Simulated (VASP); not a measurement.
# PW in VASP: settings compared, part 2 of 2

VASP 6.6.1. The steps go on from the part before.

**3. Single point, r2SCAN**

This run uses another cell than the first one, of 15.31 Å³/atom.

POSCAR

```
PW
1.0
    0.0000000000      2.4828567913      2.4828567913
    2.4828567913      0.0000000000      2.4828567913
    2.4828567913      2.4828567913      0.0000000000
W P
1 1
Direct
    0.5000000000      0.5000000000      0.5000000000
    0.0000000000      0.0000000000      0.0000000000
```

INCAR.step1

```
PREC = Accurate
ENCUT = 550
ISMEAR = 0
SIGMA = 0.05
LREAL = False
LASPH = True
NELM = 120
NBANDS = 16
GGA = PE
ALGO = Normal
EDIFF = 1E-5
LWAVE = True
LCHARG = False
GGA_COMPAT = False
```

INCAR.step2

```
PREC = Accurate
ENCUT = 550
EDIFF = 1E-6
ISMEAR = 0
SIGMA = 0.05
LREAL = False
LASPH = True
NELM = 120
ALGO = Normal
ISIF = 2
LWAVE = False
LCHARG = False
METAGGA = R2SCAN
LMIXTAU = True
NBANDS = 16
ISTART = 1
GGA_COMPAT = False
```

KPOINTS

```
Automatic mesh
0
Gamma
  12 12 12
```

Potentials or basis: VASP PAW PBE potentials, release 64 (W_sv, P).

Run with:

```
$ cat potpaw_PBE.64/W_sv/POTCAR potpaw_PBE.64/P/POTCAR > POTCAR
$ cp INCAR.step1 INCAR
$ mpirun -np 1 vasp_std > vasp.out
$ cp INCAR.step2 INCAR
$ mpirun -np 1 vasp_std > vasp.out
```

OUTCAR:

```text
PREC = Accurate
   ENCUT = 550
   EDIFF = 1E-6
   ISMEAR = 0
   LREAL = False
   LASPH = True
   NELM = 120
   ISIF = 2
   METAGGA = R2SCAN
   ISTART = 1

 ion  position               nearest neighbor table
   1  0.500  0.500  0.500-   2 2.48   2 2.48   2 2.48   2 2.48   2 2.48   2 2.48
   2  0.000  0.000  0.000-   1 2.48   1 2.48   1 2.48   1 2.48   1 2.48   1 2.48

  LATTYP: Found a face centered cubic cell.
 ALAT       =     4.9657135826

  Lattice vectors:

 A1 = (   0.0000000000,   2.4828567913,   2.4828567913)
 A2 = (   2.4828567913,   0.0000000000,   2.4828567913)
 A3 = (   2.4828567913,   2.4828567913,   0.0000000000)

Analysis of symmetry for initial positions (statically):
=====================================================================
 Subroutine PRICEL returns:
 Original cell was already a primitive cell.

 Routine SETGRP: Setting up the symmetry group for a
 face centered cubic supercell.

 Subroutine GETGRP returns: Found 48 space group operations
 (whereof 48 operations were pure point group operations)
 out of a pool of 48 trial point group operations.

The static configuration has the point symmetry O_h .

Analysis of symmetry for dynamics (positions and initial velocities):
=====================================================================
 Subroutine PRICEL returns:
 Original cell was already a primitive cell.

 Routine SETGRP: Setting up the symmetry group for a
 face centered cubic supercell.

 Subroutine GETGRP returns: Found 48 space group operations
 (whereof 48 operations were pure point group operations)
 out of a pool of 48 trial point group operations.

The dynamic configuration has the point symmetry O_h .

 Subroutine INISYM returns: Found 48 space group operations
 (whereof 48 operations are pure point group operations),
 and found     1 'primitive' translations

[... 107 lines left out ...]
   EMIN   =  10.00;   EMAX   =-10.00  energy-range for DOS
   EFERMI =   0.00;   METHOD = LEGACY
   ISMEAR =     0;   SIGMA  =   0.05  broadening in eV -4-tet -1-fermi 0-gaus
   EFERMI_NEDOS =   21; number of points for ismear=-14 and -15
   IALGO  =     38    algorithm
   IMIX   =      4    mixing-type and parameters
     AMIX     =   0.40;   BMIX     =  1.00
     AMIX_MAG =   1.60;   BMIX_MAG =  1.00
  volume/ion in A,a.u.               =      15.31       103.29
  Fermi-wavevector in a.u.,A,eV,Ry     =   1.396468  2.638942 26.533037  1.950123
  Thomas-Fermi vector in A             =   2.519819
   LORBIT       =      0    0 simple, 1 ext, 2 COOP (PROOUT), +10 PAW based schemes
   METAGGA = R2SCAN    functional components
   LHFCALC =     F    Hartree Fock is set to
   AEXX    =    0.0000 exact exchange contribution
   IVDW    =     0    specifies the selected vdW correction
   LEPSILON=     F    determine dielectric tensor
   LRPA    =     F    only Hartree local field effects (RPA)
 non-spin polarized calculation
 Gauss-broadening in eV      SIGMA  =   0.05
  energy-cutoff  :      550.00
  volume of cell :       30.61
 maximum number of plane-waves:       934
   NGX = 13   NGY = 13   NGZ = 13

 number of electron      19.0000002 magnetization

 Free energy of the ion-electron system (eV)
  ---------------------------------------------------
  ext. energy  EPLUGINS =         0.00000000
  ---------------------------------------------------
  free energy    TOTEN  =       -59.43112128 eV

  energy without entropy =      -59.42779187  energy(sigma->0) =      -59.42945657

 E-fermi :  11.0226     XC(G=0): -13.3201

 val. band max:       11.0119046872   @ k =   0.5000   0.0833   0.0000
 cond. band min:      11.0358373818   @ k =   0.4167   0.0000   0.0000
 fundamental gap:      0.0239326946
 Fermi energy:        11.0226388582

 k-point     1 :       0.0000    0.0000    0.0000
  band No.  band energies     occupation
      1     -65.7655      2.00000
      2     -29.3240      2.00000
      3     -29.3240      2.00000
      4     -29.3240      2.00000
      5      -4.3469      2.00000
      6       8.3298      2.00000
[... 433 lines left out ...]
      3     -29.3774      2.00000
      4     -29.3530      2.00000
      5      -1.0832      2.00000
      6       2.5368      2.00000
[... 8 lines left out ...]
     15      19.9077      0.00000
     16      20.4773      0.00000

 [... further k-points ...]
[... 5 lines left out ...]
  --------------------------------------------------------------------------------------
  -------------------------------------------------------------------------------------
  Total       -0.5209695     -0.5209695     -0.5209695      0.0000000      0.0000000      0.0000000
  in kB      -27.2670347    -27.2670347    -27.2670347      0.0000000      0.0000000      0.0000000
  external PRESSURE =     -27.2670347 kB  Pullay stress =       0.0000000 kB

 VOLUME and BASIS-vectors are now :
 -----------------------------------------------------------------------------
  energy-cutoff  :      550.00
  volume of cell :       30.61
      direct lattice vectors                 reciprocal lattice vectors
     0.000000000  2.482856791  2.482856791    -0.201380926  0.201380926  0.201380926
     2.482856791  0.000000000  2.482856791     0.201380926 -0.201380926  0.201380926
     2.482856791  2.482856791  0.000000000     0.201380926  0.201380926 -0.201380926

 POSITION                                       TOTAL-FORCE (eV/Angst)
 -----------------------------------------------------------------------------------
      2.48286      2.48286      2.48286         0.000000      0.000000     -0.000000
      0.00000      0.00000      0.00000         0.000000     -0.000000      0.000000
 -----------------------------------------------------------------------------------
    total drift:                                0.000000      0.000000      0.000000

  FREE ENERGIE OF THE ION-ELECTRON SYSTEM (eV)
  ---------------------------------------------------
  free  energy   TOTEN  =       -59.4311212812 eV

  energy  without entropy=      -59.4277918664  energy(sigma->0) =      -59.42945657
```

OSZICAR.step1:

```text
N       E                     dE             d eps       ncg     rms          rms(c)
DAV:   1     0.141928849353E+03    0.14193E+03   -0.11131E+04  2344   0.124E+03
DAV:   2    -0.151046043645E+02   -0.15703E+03   -0.15349E+03  2768   0.351E+02
DAV:   3    -0.186933112171E+02   -0.35887E+01   -0.35353E+01  2792   0.506E+01
DAV:   4    -0.187210790077E+02   -0.27768E-01   -0.27765E-01  2880   0.494E+00
DAV:   5    -0.187214711105E+02   -0.39210E-03   -0.39210E-03  2816   0.556E-01    0.213E+01
DAV:   6    -0.175567615508E+02    0.11647E+01   -0.39586E+00  2640   0.153E+01    0.682E+00
DAV:   7    -0.175412431502E+02    0.15518E-01   -0.95252E-02  2392   0.234E+00    0.399E+00
DAV:   8    -0.175318257390E+02    0.94174E-02   -0.15628E-02  2752   0.805E-01    0.409E-01
DAV:   9    -0.175317223339E+02    0.10341E-03   -0.41679E-04  2600   0.147E-01    0.169E-01
DAV:  10    -0.175317345512E+02   -0.12217E-04   -0.12023E-04  2952   0.110E-01    0.279E-02
DAV:  11    -0.175317325029E+02    0.20483E-05   -0.49175E-06  1416   0.234E-02
   1 F= -.17531733E+02 E0= -.17530045E+02  d E =-.337454E-02
```

Wall time 3.9 min (1 thread of Intel Xeon 8259CL, shared host); peak memory 0.19 GiB.

Results:

```
Free energy            : -59.4311 eV
Pressure               : -2.7 GPa
Band gap on the k mesh : zero (an odd number of electrons rules out a gap without spin polarisation)
```

Levels at points of the mesh, in eV from the Fermi level:
```
           k point  band 8  band 9  band 10  band 11  band 12  band 13
(0.00, 0.00, 0.00)   -2.69   -2.22    -2.22    -0.77    -0.77    -0.77
(0.50, 0.00, 0.00)   -5.88    0.34     0.34     1.17     3.25     6.21
(0.50, 0.50, 0.00)   -2.96   -2.96    -0.94     0.85     1.21     1.21
```

Caveat: the PAW data sets were made with another functional, which shifts forces and pressure a little; spin-orbit coupling is left out, which moves the levels of the heavy elements.

**4. Single point, PBE**

This run uses another cell than the first one, of 15.31 Å³/atom.

INCAR

```
SYSTEM = PW
PREC = Accurate ; ENCUT = 500
EDIFF = 1E-6 ; ISMEAR = 0
SIGMA = 0.05 ; LREAL = .False.
LASPH = .True. ; NELM = 120
ALGO = Normal ; ISIF = 2
LWAVE = .False. ; LCHARG = .True.
GGA = PE ; LELF = .True.
LVHAR = .True. ; NBANDS = 16
GGA_COMPAT = .False.
```

KPOINTS

```
Automatic mesh
0
Gamma
  15 15 15
  0 0 0
```

POSCAR is that of step 3.

Run with:

```
$ cat potpaw_PBE.64/W_sv/POTCAR potpaw_PBE.64/P/POTCAR > POTCAR
$ mpirun -np 1 vasp_std > vasp.out
```

It took 96 s on 1 thread of Intel Xeon 8259CL, shared host; peak memory 0.2 GiB.

The run converged. Its results:

```yaml
Free_energy: -17.5390 eV
Pressure: -0.1 GPa
Band_gap_on_the_k_mesh: zero (an odd number of electrons rules out a gap without spin polarisation)
```

Levels at points of the mesh, in eV from the Fermi level:
| k point | band 8 | band 9 | band 10 | band 11 | band 12 | band 13 |
| --- | --- | --- | --- | --- | --- | --- |
| (0.00, 0.00, 0.00) | -2.56 | -2.01 | -2.01 | -0.62 | -0.62 | -0.62 |

Caveat: spin-orbit coupling is left out, which moves the levels of the heavy elements.

**5. Single point, PBE**

This run uses another cell than the first one, of 15.00 Å³/atom.

INCAR

```
PREC = Accurate ; ENCUT = 500
EDIFF = 1E-6 ; ISMEAR = 0
SIGMA = 0.05 ; LREAL = F
LASPH = T ; NELM = 120
ALGO = Normal ; ISIF = 2
LWAVE = F ; LCHARG = F
GGA = PE ; NBANDS = 16
GGA_COMPAT = F
```

KPOINTS

```
Automatic mesh
0
Gamma
  12 12 12
```

POSCAR

```
PW
1.0
    0.0000000000      2.4828567913      2.4331996555
    2.4828567913      0.0000000000      2.4331996555
    2.4828567913      2.4828567913      0.0000000000
W P
1 1
Direct
    0.5000000000      0.5000000000      0.5000000000
    0.0000000000      0.0000000000      0.0000000000
```

Run with:

```
$ cat potpaw_PBE.64/W_sv/POTCAR potpaw_PBE.64/P/POTCAR > POTCAR
$ mpirun -np 1 vasp_std > vasp.out
```

Wall time 2 min (1 thread of Intel Xeon 8259CL, shared host); peak memory 0.22 GiB.

It converged, with:

| Item | Value |
| --- | --- |
| Free energy | -17.5132 eV |
| Pressure | 4.7 GPa |
| Band gap on the k mesh | zero (an odd number of electrons rules out a gap without spin polarisation) |

Stress tensor (GPa, compression positive):
```
2.21 0.00 0.00
0.00 2.21 0.00
0.00 0.00 9.71
```

Levels at points of the mesh, in eV from the Fermi level:
```
           k point  band 8  band 9  band 10  band 11  band 12  band 13
(0.00, 0.00, 0.00)   -2.49   -2.12    -2.07    -0.63    -0.63    -0.58
(0.50, 0.00, 0.00)   -5.61    0.30     0.38     1.13     2.87     5.87
(0.50, 0.50, 0.00)   -2.81   -2.81    -0.75     0.75     1.17     1.17
(0.50, 0.00, 0.50)   -2.67   -2.63    -0.88     0.82     1.14     1.26
```

Caveat: the cell stands under pressure; spin-orbit coupling is left out, which moves the levels of the heavy elements.

**6. Overview**

| level | cell | k mesh | cutoff (eV) | gap on the mesh (eV) | pressure (GPa) |
| --- | --- | --- | --- | --- | --- |
| PBE | a = 3.625 Å, angles 60.0°, 2 atoms | 12 × 12 × 12 | 500 | none | -15.9 |
| r2SCAN | a = 3.511 Å, angles 60.0°, 2 atoms | 12 × 12 × 12 | 550 | none | -2.7 |
| PBE | a = 3.511 Å, angles 60.0°, 2 atoms | 15 × 15 × 15 | 500 | none | -0.1 |
| PBE | a = 3.476, b = 3.476, c = 3.511 Å, angles 59.7, 59.7, 60.7°, 2 atoms | 12 × 12 × 12 | 500 | none | 4.7 |

Alike in all rows: task single point; potentials or basis VASP PAW PBE potentials, release 64 (W_sv, P); no spin polarisation; smearing gaussian 0.05 eV.

Caveats: spin-orbit coupling is left out, which moves the levels of the heavy elements; the cell stands under tension (at least some runs); the PAW data sets were made with another functional, which shifts forces and pressure a little (at least some runs); the cell stands under pressure (at least some runs).

Total energies depend on the potentials used, so only differences within one code and one set of settings carry meaning.
